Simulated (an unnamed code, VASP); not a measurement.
## PbO2 in two plane-wave programs

Aim: how closely do two programs agree when they are given the same cell, functional and k mesh? The structure shown is the start of the unnamed-code relaxation below; VASP solves that cell, so the two are compared at the walk's first step.

Calculated with the unnamed code; plane waves, with VASP 6.6.1 beside it; PBE.

### 1. The structure

The cell holds 3 atoms: 1 Pb and 2 O. Cell: a = 3.470 Å, b = 3.470 Å, c = 28.700 Å, α = 90.0°, β = 90.0°, γ = 120.0°. Vacuum lies along c. The height across the vacuum is the one that the program set for its solve, not the one typed.

### 2. The unnamed code: relaxation, PBE

The unnamed code runs on its default PAW (the set named soft_2) files.

The two programs are compared at the cell with which this relaxation starts, whose forces are those of its first step.

Contents of input.yaml:

```yaml
crystal:
  lattice:
    - [3.47, 0.0, 0.0]
    - [-1.735, 3.00511, 0.0]
    - [0.0, 0.0, 20.0]
  atoms:
    - { symbol: Pb, position: [0.333333, 0.666667, 0.5] }
    - { symbol: O, position: [0.666667, 0.333333, 0.56125] }
    - { symbol: O, position: [0.666667, 0.333333, 0.43875] }
  periodic: [true, true, false]
kpoints:
  mp_grid: { grid: [6, 6, 1] }
hamiltonian:
  xc: pbe
scf:
  occupations: { method: gaussian, width: 0.1 }
output:
  forces: true
  stress: true
  eigenvalues: true
relax:
  adjacent_minimum: "off"
  f_tol: 0.05
  max_steps: 80
  cell: { stress_2d_tol: 0.02 }
```

On the command line:

```sh
$ dft run input.yaml --threads 8 --pin off --max-ram 14336MiB --backend cpu --events-out ev --progress --plain --runs-dir out
```

Numbers of over 12 decimals in the logs are rounded to 6 here.

The program printed:

```text
Warning: crystal.periodic: the lattice vector that does not repeat stood 0.000° off the slab's normal, 20.000 Å along it as the deck builds it. The run solves the slab on a vector along the normal, 28.700 Å long, with every atom where it was (on the deck's vector they left 17.55 Å outside them, and the widest stretch free of ions among them is 1.23 Å). A fractional position that the run reports is one of the run's ce [...]
Warning: the atoms were moved onto the symmetric positions of the space group found under crystal.symmetry.tolerance 1.0e-5 (fractional; no operation is sought that the atoms, as they stand in a round, miss by more than twice it, and no atom is moved by as much as it), and the run uses the moved positions. Before a round's move an operation carried an atom to 4.63e-6 Å from where it should land, the largest such dist [...]
[...]
SCF iter   2: F=—  HF=-13037.343094 eV  |F-HF|=—  |Δ(HF+E_count)|=   3.74e-5  Δρ=8.39e-5  dr2=1.29e-5  ethr=7.89e-8  ⟨swp⟩=2.9  Hψ=237  notcnv=0
SCF iter   3: F=—  HF=-13037.343093 eV  |F-HF|=—  |Δ(HF+E_count)|=   1.05e-6  Δρ=2.62e-5  dr2=1.62e-6  ethr=4.97e-8  ⟨swp⟩=3.6  Hψ=279  notcnv=0
SCF iter   4: F=—  HF=-13037.343096 eV  |F-HF|=—  |Δ(HF+E_count)|=   3.57e-6  Δρ=4.38e-6  dr2=2.65e-8  ethr=6.23e-9  ⟨swp⟩=3.4  Hψ=242  notcnv=0
SCF iter   5: F=—  HF=-13037.343097 eV  |F-HF|=—  |Δ(HF+E_count)|=   4.51e-7  Δρ=9.81e-7  dr2=1.38e-9  ethr=1.02e-10  ⟨swp⟩=3.6  Hψ=291  notcnv=0
SCF iter   6: F=—  HF=-13037.343097 eV  |F-HF|=—  |Δ(HF+E_count)|=   8.60e-8  Δρ=2.70e-7  dr2=1.27e-10  ethr=5.31e-12  ⟨swp⟩=3.0  Hψ=262  notcnv=0
SCF iter   7: F=—  HF=-13037.343097 eV  |F-HF|=—  |Δ(HF+E_count)|=   2.27e-8  Δρ=6.77e-8  dr2=8.74e-12  ethr=1.00e-12  ⟨swp⟩=3.1  Hψ=215  notcnv=0
SCF iter   8: F=-13037.343097 eV  HF=-13037.343097 eV  |F-HF|=1.64e-11  |Δ(HF+E_count)|=  5.98e-10  Δρ=1.23e-8  dr2=2.12e-13  ethr=1.00e-12  ⟨swp⟩=16.9  Hψ=1042  notcnv=0
SCF 6 converged in 8 iterations: F = -13037.343097 eV  dr2 = 2.12e-13
relax step   6: F+E_penalty+E_count = -13037.34309673 eV  Δ(F+E_penalty+E_count) = +8.223e-3 eV  max|allowed force component| = 3.551e-3 eV/Å  Δτ_max = 0.0000 Å  P = -0.184 N/m  Ω = 268.203 Å³  fix = [c, alpha, beta]  reactions: c -0.000 N/m  stress off target by 1.84e-1 N/m on what of the cell is left free  SCF on the basis re-selected at this cell (its energy is not comparable with the rows above)  (8 SCF iters)
[...]
relax step   7: F+E_penalty+E_count = -13037.34363020 eV  Δ(F+E_penalty+E_count) = -5.335e-4 eV  max|allowed force component| = 3.404e-3 eV/Å  Δτ_max = 0.0003 Å  P = +0.012 N/m  Ω = 267.477 Å³  energy of the carried Pulay correction = +3.975e-4 eV  fix = [c, alpha, beta]  reactions: c +0.000 N/m  (6 SCF iters, dr2 threshold 5.47e-8 eV, accepted)
[...]
relax step   8: F+E_penalty+E_count = -13037.34328606 eV  Δ(F+E_penalty+E_count) = +3.441e-4 eV  max|allowed force component| = 3.372e-3 eV/Å  Δτ_max = 0.0000 Å  P = +0.007 N/m  Ω = 267.477 Å³  fix = [c, alpha, beta]  reactions: c +0.000 N/m  stress off target by 7.15e-3 N/m on what of the cell is left free  SCF on the basis re-selected at this cell (its energy is not comparable with the rows above)  (6 SCF iters)
basis re-selected at this cell: Δ(F+E_penalty+E_count) = +3.441e-4 eV, ΔP = -0.005 N/m vs the last step (what re-selecting the basis moved, of the pressure what is left beyond the Pulay correction that the steps carried, after the strain that the cell walked since its last selection, with what the two solves' SCF thresholds leave and, on support functions, any second-order correction that the steps lacked; it is no m [...]
SCF converged after 6 iterations
Free energy (F): -13037.343286 eV
Harris-Foulkes:  -13037.343286 eV  (|F-HF|=2.73e-11)
Internal energy: -13037.335787 eV  (E = F + TS)
E sigma→0 (E₀):  -13037.339536 eV
Entropy (-TS):   -0.007499 eV (-2.500 meV/atom)
Fermi energy:    -8.228428 eV
--- Per-component energies (eV) ---
  E_band       = -468.921019
  E_kinetic    = 635.400964
  E_local      = -41166.862023  (includes V_loc(G=0)·N_el)
  E_nonlocal   = 450.367007
  E_hartree    = 20172.862514
  E_xc         = -363.323132
  E_vxc        = -314.767100  (∫ρ·V_xc dr)
  E_paw        = -10729.414994  (= ΣΔE_a)
  E_vpaw       = -418.789499  (= ΣTr[D̂ρ^β])
  E_aug_tail   = 0.004684  (compensation charges beyond the density's cutoff)
  E_ewald      = 17963.629194
  E_smearing   = -0.007499  (= −TS)
  E_closure    = 0.000000  (closes the sum)
  Σ components = -13037.343286   (vs F -13037.343286, Δ=0.00e0)
--- Forces (eV/Å), atoms counted from 1 ---
  atom   1  Pb     0.00000000    -0.00000000    -0.00000000
  atom   2  O      0.00000000     0.00000000     0.00337172
  atom   3  O      0.00000000     0.00000000    -0.00337172
  max |Σ_I F_I| component: 7.86e-17 eV/Å
--- 2D stress c σ (N/m, compression-positive) ---
        0.007153       0.000000       0.000000
        0.000000       0.007153       0.000000
        0.000000       0.000000       0.000000
  P = ½ c Tr σ = 0.0072 N/m
--- Band table (eV; the first three rows and the last of 7) ---
  k-point 0: bands = ["-26.2104", "-24.6390", "-24.2538", "-24.2538", "-24.0194", "-23.8284", "-23.8284", "-14.6165", "-9.3961", "-9.3961", "-9.0232", "-9.0232", "-8.8787", "-8.2986", "-3.1414", "-0.3823", "-0.1112"]
  k-point 1: bands = ["-26.1033", "-25.0512", "-24.1662", "-24.1372", "-23.9186", "-23.8528", "-23.3072", "-14.7771", "-10.2382", "-9.7481", "-9.6996", "-9.0167", "-8.7396", "-7.3856", "-2.0982", "-0.5738", "0.1686"]
  k-point 2: bands = ["-25.9883", "-25.4812", "-23.9099", "-23.9011", "-23.8935", "-23.5985", "-22.6496", "-15.2380", "-11.1267", "-10.8067", "-10.2915", "-9.0046", "-8.4826", "-6.5137", "-3.0425", "-0.3089", "1.4882"]
  k-point 6: bands = ["-25.8945", "-25.6520", "-24.0641", "-24.0007", "-23.7653", "-22.9272", "-22.1740", "-15.2894", "-12.4393", "-11.0222", "-10.8720", "-9.5723", "-8.3043", "-5.6764", "-3.4072", "0.4124", "1.1152"]
--- Relaxed structure (6 steps of the walk, 6 accepted, 2 SCFs on fresh bases) ---
  F+E_penalty+E_count = -13037.34328606 eV   max|allowed force component| = 3.372e-3 eV/Å   (the final SCF, on the basis selected at the relaxed cell)
  cell:  # Å, volume = 267.4774 Å³
    - [3.280479, 0, 0.0]
    - [-1.640240, 2.840978, 0.0]
    - [0.0, 0.0, 28.700000]
  atoms:
    - { symbol: Pb, position: [0.333333, 0.666667, 0.348432] }
    - { symbol: O, position: [0.666667, 0.333333, 0.393136] }
    - { symbol: O, position: [0.666667, 0.333333, 0.303728] }
```

Run time: 5.8 s. Hardware: 8 threads of Arm Neoverse V2, shared host.

The column dr2 measures how far the density is from self-consistency, as an energy; F and HF (Harris–Foulkes) agree once it is small.

### 3. VASP: single point, PBE, start cell, pair 1

The same cell, functional, mesh and smearing now go to VASP, with its own data sets.

Lines of VASP's logs that name or quote its potential files are left out.

Contents of INCAR:

```
SYSTEM = PbO2
PREC = Accurate
ENCUT = 520
EDIFF = 1E-06
NELM = 120
ISMEAR = 0
SIGMA = 0.1
LREAL = .FALSE.
ALGO = Normal
GGA = PE
NBANDS = 19
LORBIT = 11
LWAVE = .FALSE.
LCHARG = .FALSE.
ISIF = 2
LDIPOL = .TRUE.
IDIPOL = 3
DIPOL = 0.5 0.5 0.348
LVHAR = .TRUE.
LASPH = .TRUE.
GGA_COMPAT = .FALSE.
NELMDL = -8
KPAR = 2
```

Contents of POSCAR:

```
PbO2
1.0
    3.4700010000      0.0000000000      0.0000000000
   -1.7350010000      3.0051090000      0.0000000000
    0.0000000000      0.0000000000     28.7000000000
Pb O
1 2
Direct
    0.3333334294      0.6666666667      0.3484320557
    0.6666668588      0.3333333333      0.3911149826
    0.6666668588      0.3333333333      0.3057491289
```

Contents of KPOINTS:

```
Automatic mesh
0
Gamma
6 6 1
0 0 0
```

Potentials, in the order of the species: Pb_d and O (PBE family, release 64).

On the command line:

```sh
$ mpirun -np 2 vasp_std
```

The program printed:

```text
[banner, memory and clock lines left out]
running    2 mpi-ranks, on    1 nodes
 distrk:  each k-point on    1 cores,    2 groups
 distr:  one band on    1 cores,    1 groups

 POSCAR found type information on POSCAR PbO
 POSCAR found :  2 types and       3 ions
 LDA part: xc-table for (Slater+PW92), standard interpolation
 POSCAR, INCAR and KPOINTS ok, starting setup
 FFT: planning ... GRIDC
 FFT: planning ... GRID_SOFT
 FFT: planning ... GRID
 WAVECAR not read
 entering main loop
       N       E                     dE             d eps       ncg     rms          rms(c)
DAV:   1     0.258139241058E+03    0.25814E+03   -0.10355E+04   298   0.102E+03
DAV:   2     0.233432252542E+02   -0.23480E+03   -0.22529E+03   358   0.281E+02
DAV:   3    -0.149032181918E+02   -0.38246E+02   -0.37344E+02   317   0.128E+02
DAV:   4    -0.170578424129E+02   -0.21546E+01   -0.21201E+01   356   0.375E+01
DAV:   5    -0.170994038306E+02   -0.41561E-01   -0.41559E-01   316   0.522E+00
DAV:   6    -0.171006529810E+02   -0.12492E-02   -0.12491E-02   393   0.107E+00
DAV:   7    -0.171006781101E+02   -0.25129E-04   -0.25129E-04   340   0.997E-02
DAV:   8    -0.171006785173E+02   -0.40715E-06   -0.40749E-06   374   0.122E-02    0.932E+00
DAV:   9    -0.144396143973E+02    0.26611E+01   -0.17304E+01   396   0.420E+01    0.399E+00
DAV:  10    -0.143142220958E+02    0.12539E+00   -0.10831E+00   334   0.115E+01    0.196E+00
DAV:  11    -0.142918433200E+02    0.22379E-01   -0.33530E-01   327   0.475E+00    0.753E-01
DAV:  12    -0.142864774000E+02    0.53659E-02   -0.16167E-02   332   0.100E+00    0.291E-01
DAV:  13    -0.142874241213E+02   -0.94672E-03   -0.54222E-03   326   0.491E-01    0.730E-02
DAV:  14    -0.142876530620E+02   -0.22894E-03   -0.26304E-04   328   0.131E-01    0.367E-02
DAV:  15    -0.142878478666E+02   -0.19480E-03   -0.88806E-05   332   0.602E-02    0.135E-02
DAV:  16    -0.142879046489E+02   -0.56782E-04   -0.15058E-05   349   0.237E-02    0.531E-03
DAV:  17    -0.142881140391E+02   -0.20939E-03   -0.66441E-05   329   0.289E-02    0.454E-03
DAV:  18    -0.142881302822E+02   -0.16243E-04   -0.31396E-06   288   0.114E-02    0.456E-03
DAV:  19    -0.142881541225E+02   -0.23840E-04   -0.29745E-06   279   0.877E-03    0.117E-03
DAV:  20    -0.142881587425E+02   -0.46200E-05   -0.33652E-07   285   0.411E-03    0.928E-04
DAV:  21    -0.142881607157E+02   -0.19732E-05   -0.14493E-07   271   0.319E-03    0.625E-04
DAV:  22    -0.142881614185E+02   -0.70280E-06   -0.70544E-08   268   0.202E-03
   1 F= -.14288161E+02 E0= -.14276465E+02  d E =-.233926E-01
```

OUTCAR, selected parts (step 3):

```text
ion  position               nearest neighbor table
   1  0.333  0.667  0.348-   3 2.35   2 2.35   3 2.35   2 2.35   3 2.35   2 2.35
   2  0.667  0.333  0.391-   1 2.35   1 2.35   1 2.35
   3  0.667  0.333  0.306-   1 2.35   1 2.35   1 2.35

  LATTYP: Found a hexagonal cell.
 ALAT       =     3.4700010000
 C/A-ratio  =     8.2708909882

 Subroutine GETGRP returns: Found 12 space group operations
 (whereof  6 operations were pure point group operations)

The static configuration has the point symmetry C_3v.
 The point group associated with its full space group is D_3h.

 Found      7 irreducible k-points:

   k-points           NKPTS =      7   k-points in BZ     NKDIM =      7   number of bands    NBANDS=     19

   dimension x,y,z NGX =    28 NGY =   28 NGZ =  216
   dimension x,y,z NGXF=    56 NGYF=   56 NGZF=  432

   ENCUT  =  520.0 eV  38.22 Ry    6.18 a.u.   6.45  6.45 53.36*2*pi/ulx,y,z

   NELECT =      26.0000    total number of electrons

 k-points in reciprocal lattice and weights: Automatic mesh
   0.00000000  0.00000000  0.00000000       0.028
   0.16666667  0.00000000  0.00000000       0.167
   0.33333333 -0.00000000  0.00000000       0.167
   0.50000000 -0.00000000  0.00000000       0.083
   0.16666667  0.16666667  0.00000000       0.167
   0.33333333  0.16666667  0.00000000       0.333
   0.33333333  0.33333333  0.00000000       0.056

 dipolmoment           0.000000      0.000000     -0.000005 electrons x Angstroem

 average (electrostatic) potential at core
       1-102.4601       2 -80.2562       3 -80.2562

 E-fermi :  -5.8663

 k-point     1 :       0.0000    0.0000    0.0000
  band No.  band energies     occupation
    ...
     10      -7.5346      2.00000
     11      -6.9742      2.00000
     12      -6.9742      2.00000
     13      -6.6748      2.00000
     14      -6.2813      2.00000
     15      -1.7093      0.00000
     16       1.3836      0.00000
     17       1.6958      0.00000
     18       1.8221      0.00000
     19       2.3203      0.00000

 k-point     2 :       0.1667    0.0000    0.0000
  band No.  band energies     occupation
    ...
     10      -7.8094      2.00000
     11      -7.5612      2.00000
     12      -6.9702      2.00000
     13      -6.1982      2.00000
     14      -5.8203      0.51593
     15      -0.8095      0.00000
     16       0.6689      0.00000
     17       1.8479      0.00000
     18       2.1410      0.00000
     19       2.2831      0.00000

 k-point     3 :       0.3333   -0.0000    0.0000
  band No.  band energies     occupation
    ...
      9      -8.8360      2.00000
     10      -8.4353      2.00000
     11      -8.3332      2.00000
     12      -6.9628      2.00000
     13      -6.0301      1.97950
     14      -5.0169      0.00000
     15      -1.1938      0.00000
     16       0.7655      0.00000
     17       3.0269      0.00000
     18       3.0789      0.00000
    ...

  Total       -3.5761636     -3.5761635      1.4222007      0.0000006     -0.0000000      0.0000000
  in kB      -19.1450379    -19.1450377      7.6137699      0.0000032     -0.0000000      0.0000000
  external PRESSURE =     -10.2254353 kB  Pullay stress =       0.0000000 kB

  energy-cutoff  :      520.00
  volume of cell :      299.28
      direct lattice vectors                 reciprocal lattice vectors
     3.470001000  0.000000000  0.000000000     0.288184355  0.166383364  0.000000000
    -1.735001000  3.005109000  0.000000000     0.000000000  0.332766632  0.000000000
     0.000000000  0.000000000 28.700000000     0.000000000  0.000000000  0.034843206

 POSITION                                       TOTAL-FORCE (eV/Angst)
 -----------------------------------------------------------------------------------
     -0.00000      2.00341     10.00000        -0.000000      0.000000      0.000000
      1.73500      1.00170     11.22500        -0.000000      0.000000      0.604880
      1.73500      1.00170      8.77500         0.000000      0.000000     -0.604880
 -----------------------------------------------------------------------------------
    total drift:                               -0.001783      0.000004     -0.000047

  FREE ENERGIE OF THE ION-ELECTRON SYSTEM (eV)
  ---------------------------------------------------
  free  energy   TOTEN  =       -14.2881614185 eV

  energy  without entropy=      -14.2647688068  energy(sigma->0) =      -14.27646511

 vacuum level on the upper side and lower side of the slab         1.816         1.816

 total charge
# of ion       s       p       d       tot
------------------------------------------
    1        1.159   0.654   9.928  11.741
    2        1.600   3.239   0.000   4.839
    3        1.600   3.239   0.000   4.839
--------------------------------------------------
tot          4.359   7.132   9.928  21.419

[... 3 further parts left out ...]
```

The run ends at a pressure of -1.02 GPa, with forces up to 0.60 eV/Å.

### 4. Side by side

Known differences besides the potentials themselves: the unnamed code cuts the interaction across the vacuum, VASP repeats the sheet with a dipole correction (LDIPOL); the unnamed code takes its cutoff from its data sets, VASP runs at 520 eV. Total energies have different zeros and are not compared.

Forces (eV/Å; atoms numbered as in POSCAR):

| atom | unnamed code x, y, z | VASP x, y, z |
| --- | --- | --- |
| Pb1 | 0.000, 0.000, 0.000 | 0.000, 0.000, 0.000 |
| O2 | 0.000, 0.000, 0.601 | 0.000, 0.000, 0.605 |
| O3 | 0.000, 0.000, -0.601 | 0.000, 0.000, -0.605 |

The forces differ by 1.6 meV/Å r.m.s., which is 0.6 % of the r.m.s. force of 0.285 eV/Å (both taken over all components). Where the cell holds vacuum, a pressure given here is an average over it and none of the material.

### 5. The unnamed code: relaxation, PBE

The two programs are compared at the cell with which this relaxation starts, whose forces are those of its first step.

The structure compared here is the start of the unnamed-code relaxation; VASP solves that cell, so the two are compared at the walk's first step.

Contents of input.yaml:

```yaml
crystal:
  lattice:
    - [3.2804792694, 0.0, 0.0]
    - [-1.6402396347, 2.8409783839, 0.0]
    - [0.0, 0.0, 28.7]
  atoms:
    - { symbol: Pb, position: [0.3333333333, 0.6666666667, 0.3484320557] }
    - { symbol: O, position: [0.6666666667, 0.3333333333, 0.3931364957] }
    - { symbol: O, position: [0.6666666667, 0.3333333333, 0.3037276158] }
  periodic: [true, true, false]
kpoints:
  mp_grid: { grid: [15, 15, 1] }
hamiltonian:
  xc: pbe
scf:
  occupations: { method: gaussian, width: 0.1 }
output:
  forces: true
  stress: true
  eigenvalues: true
  write_density: true
  write_potential: true
  elf: true
  volumetric_format: npy
relax:
  adjacent_minimum: "off"
  f_tol: 0.005
  max_steps: 80
  cell: { stress_2d_tol: 0.02 }
```

On the command line:

```sh
$ dft run input.yaml --threads 8 --pin off --max-ram 14336MiB --backend cpu --events-out ev --progress --plain --runs-dir out
```

The program printed:

```text
[...]
Crystal: 3 atoms, lattice volume = 267.477 Å³
Basis set: ecut = 420 eV, 5303 PW (Γ), exchange–correlation on 48×48×384 points (8 copies of the dense FFT grid, shifted against one another)
Bands: 17, of which v1, the nominal top of the filled ones, is band 13 counted from 1 (12 counted from 0)
Symmetry: 12 space group operations
[...]
--- Relaxed structure (5 steps of the walk, 4 accepted, 2 SCFs on fresh bases) ---
[...]
cell:  # Å, volume = 266.3771 Å³
    - [3.273725, 0.0, 0.0]
    - [-1.636862, 2.835129, 0.0]
    - [0.0, 0.0, 28.7]
  atoms:
    - { symbol: Pb, position: [0.333333, 0.666667, 0.348432] }
    - { symbol: O, position: [0.666667, 0.333333, 0.393355] }
    - { symbol: O, position: [0.666667, 0.333333, 0.303509] }
[key lines of the parts left out:]
SCF converged after 6 iterations
Free energy (F): -13037.342582 eV
Fermi energy:    -8.205316 eV
P = ½ c Tr σ = -0.0018 N/m
```

The job ended after 15 s (8 threads of Arm Neoverse V2, shared host).

[end of part 1 of 2]

[Lines on the potential files, build, host, timing and source positions are cut from VASP's logs without a mark.]

[Logs are printed without paths, hosts, clocks, repeated set-up lines and the standing remarks that a program may print on its own settings, such as how far it seeks lower states.]

[Hosts, paths, dates, database ids (printed as entryN), source tags and the programs' standing remarks are cut or masked in the printed files.]

[VASP runs that did not converge can be left out without a line of their own.]
